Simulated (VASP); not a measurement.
VASP runs on Rb$_{2}$HgF$_{4}$ (space group I4/mmm) share one base input (LDA (Ceperley-Alder, Perdew-Zunger), plane waves, VASP's LDA PAW potentials (set 64)) and change the settings named in each case.

**POSCAR**
```
Rb2HgF4
1
   -2.3447650000     2.3447650000     7.0427830000
    2.3447650000    -2.3447650000     7.0427830000
    2.3447650000     2.3447650000    -7.0427830000
Rb Hg F
2 1 4
Direct
  0.3591400000   0.3591400000   0.0000000000
  0.6408600000   0.6408600000   0.0000000000
  0.0000000000   0.0000000000   0.0000000000
  0.1638400000   0.1638400000   0.0000000000
  0.8361600000   0.8361600000   0.0000000000
  0.0000000000   0.5000000000   0.5000000000
  0.5000000000   0.0000000000   0.5000000000
```

### INCAR
```
ENCUT = 400   # plane-wave cut-off (eV)
LWAVE = .False.
LMAXMIX = 6
ALGO = Normal
EDIFF = 1E-6   # SCF stop (eV)
LASPH = .True.   # aspherical one-centre terms
PREC = Accurate
SYSTEM = Rb2HgF4
NELM = 100   # most electronic steps
LREAL = .False.
ISMEAR = -1   # Fermi-Dirac
ISIF = 2   # forces and stress, cell fixed
LCHARG = .False.
SIGMA = 0.01   # width (eV)
```

File KPOINTS:
```
Automatic
0
G
  5 5 5
0 0 0
```

POTCAR, in this order: Rb_sv Hg F (LDA.64 set). Program: vasp_std.

```
change                                                                                                                                                                          E (eV/atom)  P (GPa)  gap on the mesh (eV)
------------------------------------------------------------------------------------------------------------------------------------------------------------------------------  -----------  -------  --------------------
base run                                                                                                                                                                            -3.9210    -9.91                  1.93
GGA = PS, POTCAR Rb_sv Hg F (PBE.64 set)                                                                                                                                            -3.6507    -7.57                  1.99
GGA_COMPAT = .FALSE., LNONCOLLINEAR = .TRUE., LSORBIT = .TRUE., MAGMOM = 0.0 0.0 0.0 0.0 0.0 0.0 0.0 0.0 0.0 0.0 0.0 0.0 0.0 0.0 0.0 0.0 0.0 0.0 0.0 0.0 0.0, program vasp_ncl      -3.9620    -9.97                  1.82
KPOINTS 7×7×7 Γ-centred mesh                                                                                                                                                        -3.9211    -9.90                  1.82
```
 Energies of different potentials or functionals have different zeros. At this cut-off the stress carries a Pulay error, which pulls relaxed volumes low.

The structure comes from a computed database's Rb2HgF4 entry; how it stands against other phases isn't given here. The cell was not relaxed at this level.
